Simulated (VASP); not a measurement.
Output of a VASP run:

**OSZICAR**
```
       N       E                     dE             d eps       ncg     rms          rms(c)
DAV:   1     0.253273769578E+03    0.25327E+03   -0.14670E+04  3116   0.200E+03
DAV:   2     0.156949540141E+02   -0.23758E+03   -0.22851E+03  2910   0.408E+02
DAV:   3    -0.818304263313E+01   -0.23878E+02   -0.22725E+02  3143   0.140E+02
DAV:   4    -0.878045080383E+01   -0.59741E+00   -0.59271E+00  3299   0.247E+01
DAV:   5    -0.879143287428E+01   -0.10982E-01   -0.10969E-01  3562   0.316E+00    0.234E+01
DAV:   6    -0.110874440664E+02   -0.22960E+01   -0.32607E+01  3202   0.698E+01    0.137E+01
DAV:   7    -0.113068491347E+02   -0.21941E+00   -0.56710E+00  3530   0.627E+01    0.114E+01
DAV:   8    -0.114334592922E+02   -0.12661E+00   -0.16189E+00  3285   0.206E+01    0.549E+00
DAV:   9    -0.115016119546E+02   -0.68153E-01   -0.27408E-01  3471   0.915E+00    0.351E+00
DAV:  10    -0.115286308055E+02   -0.27019E-01   -0.20228E-01  4139   0.742E+00    0.118E+00
DAV:  11    -0.115485572539E+02   -0.19926E-01   -0.72076E-02  3521   0.388E+00    0.118E+00
DAV:  12    -0.115532046371E+02   -0.46474E-02   -0.12985E-02  3633   0.128E+00    0.587E-01
DAV:  13    -0.115640419974E+02   -0.10837E-01   -0.33329E-02  3974   0.150E+00    0.398E-01
DAV:  14    -0.115786740815E+02   -0.14632E-01   -0.55187E-02  4303   0.190E+00    0.305E-01
DAV:  15    -0.115878187848E+02   -0.91447E-02   -0.25072E-02  4194   0.102E+00    0.243E-01
DAV:  16    -0.116013385453E+02   -0.13520E-01   -0.11603E-01  4057   0.239E+00    0.254E-01
DAV:  17    -0.116034995987E+02   -0.21611E-02   -0.57413E-03  3062   0.776E-01    0.105E-01
DAV:  18    -0.116058005843E+02   -0.23010E-02   -0.15497E-02  4171   0.684E-01    0.800E-02
DAV:  19    -0.116062676259E+02   -0.46704E-03   -0.27692E-03  3789   0.335E-01    0.511E-02
DAV:  20    -0.116064168698E+02   -0.14924E-03   -0.12789E-03  4514   0.240E-01    0.289E-02
DAV:  21    -0.116064301358E+02   -0.13266E-04   -0.14563E-04  3723   0.101E-01    0.108E-02
DAV:  22    -0.116064314121E+02   -0.12763E-05   -0.18264E-05  3446   0.391E-02    0.823E-03
DAV:  23    -0.116064317950E+02   -0.38287E-06   -0.23011E-06  2118   0.183E-02
   1 F= -.11606432E+02 E0= -.11606837E+02  d E =0.121415E-02  mag=     9.0913
```

OUTCAR:
```
------------------------ aborting loop because EDIFF is reached ----------------------------------------
  FORCE on cell =-STRESS in cart. coord.  units (eV):
  Direction    XX          YY          ZZ          XY          YZ          ZX
  --------------------------------------------------------------------------------------
  Total        5.4902735      5.4902735      5.4902735      0.0000000     -0.0000000      0.0000000
  in kB      181.9123459    181.9123459    181.9123459      0.0000000     -0.0000000      0.0000000
  external PRESSURE =     181.9123459 kB  Pullay stress =       0.0000000 kB
  volume of cell :       48.36
      direct lattice vectors                 reciprocal lattice vectors
     0.000000000  2.891595000  2.891595000    -0.172914948  0.172914948  0.172914948
     2.891595000  0.000000000  2.891595000     0.172914948 -0.172914948  0.172914948
     2.891595000  2.891595000  0.000000000     0.172914948  0.172914948 -0.172914948
 POSITION                                       TOTAL-FORCE (eV/Angst)
 -----------------------------------------------------------------------------------
      0.00000      0.00000      0.00000         0.000000     -0.000000     -0.000000
      2.89160      2.89160      2.89160         0.000000     -0.000000     -0.000000
      4.33739      4.33739      4.33739         0.000000      0.000000      0.000000
      1.44580      1.44580      1.44580        -0.000000     -0.000000     -0.000000
 -----------------------------------------------------------------------------------
    total drift:                                0.000000      0.000000      0.000000
  FREE ENERGIE OF THE ION-ELECTRON SYSTEM (eV)
  ---------------------------------------------------
  free  energy   TOTEN  =       -11.6064317950 eV

  energy  without entropy=      -11.6076459412  energy(sigma->0) =      -11.60683651

 total charge

# of ion       s       p       d       tot
------------------------------------------
    1        0.907   1.015  10.004  11.926
    2        0.446   0.440   6.636   7.521
    3        0.450   0.557   6.152   7.159
    4        0.450   0.557   6.152   7.159
--------------------------------------------------
tot          2.252   2.568  28.945  33.765

 magnetization (x)

# of ion       s       p       d       tot
------------------------------------------
    1       -0.023  -0.166  -0.017  -0.205
    2       -0.033  -0.014   2.819   2.772
    3        0.013  -0.033   3.528   3.508
    4        0.013  -0.033   3.528   3.508
--------------------------------------------------
tot         -0.030  -0.247   9.859   9.582
```
(Selected blocks of OUTCAR.)

POSCAR:
```
GaFe3
1
    0.0000000000     2.8915950000     2.8915950000
    2.8915950000     0.0000000000     2.8915950000
    2.8915950000     2.8915950000     0.0000000000
Ga Fe
1 3
Direct
  0.0000000000   0.0000000000   0.0000000000
  0.5000000000   0.5000000000   0.5000000000
  0.7500000000   0.7500000000   0.7500000000
  0.2500000000   0.2500000000   0.2500000000
```

**Question.** Reconstruct the remaining input files.

**Answer.** One answer among several that fit: the input of the run itself, PBE GGA + U (Dudarev), plane waves, VASP's PBE PAW potentials (set 64).

### INCAR
```
SYSTEM = GaFe3
PREC = Accurate
ENCUT = 400
EDIFF = 1E-6
NELM = 100
ALGO = Normal
LREAL = .FALSE.
LASPH = .TRUE.
ISMEAR = 1
SIGMA = 0.1
GGA = PE
LMAXMIX = 4
ISPIN = 2
LORBIT = 10
LWAVE = .FALSE.
LCHARG = .FALSE.
ISIF = 2
LDAU = .TRUE.
LDAUTYPE = 2
LDAUL = -1 2
LDAUU = 0 8.0
LDAUJ = 0 0
LDAUPRINT = 1
```

KPOINTS:
```
Regular mesh
0
G
  8 8 8
```

POTCAR, in this order: Ga_d Fe (PBE.64 set). Program: vasp_std. The INCAR's line for the spin-polarised start is left out here.

The run has a spin-polarised start.

The structure comes from a computed database's GaFe3 entry (Fm-3m); how it stands against other phases isn't given here. The cell was not relaxed at this level. The run is one of a series of settings (LDAU = .TRUE., LDAUJ = 0 0, LDAUL = -1 2, LDAUTYPE = 2, LDAUU = 0 8.0 against the base run), some of them coarse on purpose. A U of 8 eV on Fe is far too large for a metallic alloy like this one, so the moments and pressure above show what such a U does and aren't a fair description of the material.
